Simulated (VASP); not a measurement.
Level of theory: HSE06 screened hybrid, VASP's PBE PAW potentials (set 64) (plane waves; VASP).

The input files of a VASP run:

INCAR:
```
# general
SYSTEM   = ZnCdO2
PREC     = Accurate
ENCUT    = 500
LREAL    = .FALSE.
LASPH    = .TRUE.
ISYM     = 3

# electronic loop
EDIFF    = 1E-6
NELM     = 60
ALGO     = Normal
LMAXMIX  = 4

# smearing
ISMEAR   = 0
SIGMA    = 0.05

# functional
GGA      = PE
LHFCALC  = .TRUE.
AEXX     = 0.25
HFSCREEN = 0.2
PRECFOCK = Fast

# ions
ISIF     = 2

# output
LWAVE    = .FALSE.
LCHARG   = .FALSE.
```

**POSCAR**
```
ZnCdO2
5.6959860
  0.6045321205   0.0000000000   0.0000000000
 -0.3022660602   0.5235401856   0.0000000000
  0.0000000000   0.0000000000   0.9999999718
Zn Cd O
1 1 2
Direct
  0.0000000000   0.0000000000   0.9966755646
  0.6666670000   0.3333330000   0.4904327151
  0.6666670000   0.3333330000   0.0981248677
  0.0000000000   0.0000000000   0.6507668526
```

### KPOINTS
```
Regular mesh
0
gamma
 6 6 4
```

### KPOINTS_OPT
```
named points and PBE's band edges
10
Reciprocal
  0.000000   0.000000   0.000000 1 ! GAMMA
  0.000000   0.000000   0.500000 1 ! A
  0.333330   0.333330   0.000000 1 ! K
  0.333330   0.333330   0.500000 1 ! H
  0.500000   0.000000   0.000000 1 ! M
  0.500000   0.000000   0.500000 1 ! L
  0.333330   0.333330   0.222220 1 ! near an edge
  0.333330   0.333330   0.277780 1 ! near an edge
  0.333330   0.333330   0.166670 1 ! near an edge
  0.000000   0.000000   0.444440 1 ! near an edge
```

POTCAR, in this order: Zn Cd O (PBE.64 set). Program: vasp_std. Read from the step before: WAVECAR.

The run wrote:

**OSZICAR**
```
       N       E                     dE             d eps       ncg     rms          rms(c)
DAV:   1    -0.211321006719E+02   -0.21132E+02   -0.12468E+00  1348   0.322E+01    0.220E+00
DAV:   2    -0.211190854060E+02    0.13015E-01   -0.32305E-01  1228   0.119E+01    0.126E+00
DAV:   3    -0.211168294690E+02    0.22559E-02   -0.44598E-02  1240   0.307E+00    0.720E-01
DAV:   4    -0.211161349726E+02    0.69450E-03   -0.31791E-03  1218   0.670E-01    0.405E-01
DAV:   5    -0.211157721532E+02    0.36282E-03   -0.73068E-04  1188   0.288E-01    0.232E-01
DAV:   6    -0.211156662730E+02    0.10588E-03   -0.76902E-05  1434   0.141E-01    0.138E-01
DAV:   7    -0.211156320766E+02    0.34196E-04   -0.35644E-05  1390   0.661E-02    0.835E-02
DAV:   8    -0.211156244454E+02    0.76312E-05   -0.10998E-05  1128   0.319E-02    0.505E-02
DAV:   9    -0.211156223363E+02    0.21091E-05   -0.28134E-06  1134   0.162E-02    0.302E-02
DAV:  10    -0.211156218823E+02    0.45398E-06   -0.94744E-07   720   0.968E-03
   1 F= -.21115622E+02 E0= -.21115622E+02  d E =-.464063E-20
       N       E                     dE             ncg
```

### OUTCAR
```
------------------------ aborting loop because EDIFF is reached ----------------------------------------
  FORCE on cell =-STRESS in cart. coord.  units (eV):
  Direction    XX          YY          ZZ          XY          YZ          ZX
  --------------------------------------------------------------------------------------
  Total       -1.2618406     -1.2618407     -1.5216338     -0.0000000      0.0000000      0.0000000
  in kB      -34.5651912    -34.5651927    -41.6816213     -0.0000000      0.0000000      0.0000000
  external PRESSURE =     -36.9373351 kB  Pullay stress =       0.0000000 kB
  volume of cell :       58.49
      direct lattice vectors                 reciprocal lattice vectors
     3.443406495  0.000000000  0.000000000     0.290410093  0.167668342  0.000000000
    -1.721703247  2.982077567  0.000000000     0.000000000  0.335336683  0.000000000
     0.000000000  0.000000000  5.695985839     0.000000000  0.000000000  0.175562234
 POSITION                                       TOTAL-FORCE (eV/Angst)
 -----------------------------------------------------------------------------------
      0.00000      0.00000      5.67705         0.000000      0.000000     -0.123583
      1.72170      0.99402      2.79350         0.000000     -0.000000      0.159197
      1.72170      0.99402      0.55892        -0.000000     -0.000000      0.152420
      0.00000      0.00000      3.70676         0.000000      0.000000     -0.188034
 -----------------------------------------------------------------------------------
    total drift:                               -0.002306      0.001227     -0.000170
  FREE ENERGIE OF THE ION-ELECTRON SYSTEM (eV)
  ---------------------------------------------------
  free  energy   TOTEN  =       -21.1156218823 eV

  energy  without entropy=      -21.1156218823  energy(sigma->0) =      -21.11562188

  exchange ACFDT corr.  =         0.00000000  see jH, gK, PRB 81, 115126
```
(Selected blocks of OUTCAR.)

**OUTCAR**
```
 val. band max:       -0.6112494735   @ k =   0.0000   0.0000   0.0000

 cond. band min:       0.8187091116   @ k =   0.0000   0.0000   0.0000


 Fermi energy:        -0.2991326702

 k-point     1 :       0.0000    0.0000    0.0000
  band No.  band energies     occupation
      1     -19.2790      2.00000
      2     -18.7849      2.00000
      3      -8.3468      2.00000
      4      -8.3468      2.00000
      5      -8.2160      2.00000
      6      -7.6192      2.00000
      7      -7.6192      2.00000
      8      -6.9121      2.00000
      9      -6.9121      2.00000
     10      -6.4144      2.00000
     11      -6.2569      2.00000
     12      -6.2569      2.00000
     13      -5.3215      2.00000
     14      -1.4796      2.00000
     15      -1.4796      2.00000
     16      -0.7847      2.00000
     17      -0.6113      2.00000
     18      -0.6112      2.00000
     19       0.8187      0.00000
     20       5.6331      0.00000
     21       8.2106      0.00000
     22      13.3944      0.00000

 k-point     2 :       0.1667   -0.0000    0.0000
  band No.  band energies     occupation
      1     -19.1810      2.00000
      2     -18.7498      2.00000
      3      -8.3189      2.00000
      4      -8.2336      2.00000
      5      -8.0985      2.00000
      6      -7.6879      2.00000
      7      -7.6238      2.00000
      8      -6.8903      2.00000
      9      -6.8253      2.00000
     10      -6.4358      2.00000
     11      -6.2543      2.00000
     12      -6.2315      2.00000
     13      -5.0456      2.00000
     14      -2.4031      2.00000
     15      -1.7738      2.00000
     16      -1.6738      2.00000
     17      -0.8656      2.00000
     18      -0.7528      2.00000
     19       2.1566      0.00000
     20       6.5273      0.00000
     21       8.4218      0.00000
     22      11.3364      0.00000

 k-point     3 :       0.3333   -0.0000    0.0000
  band No.  band energies     occupation
      1     -18.9683      2.00000
...
```

The structure comes from a computed database's ZnCdO2 entry (P3m1); how it stands against other phases isn't given here. It was relaxed first with PBE, not with HSE06, so forces and stress remain in this run.
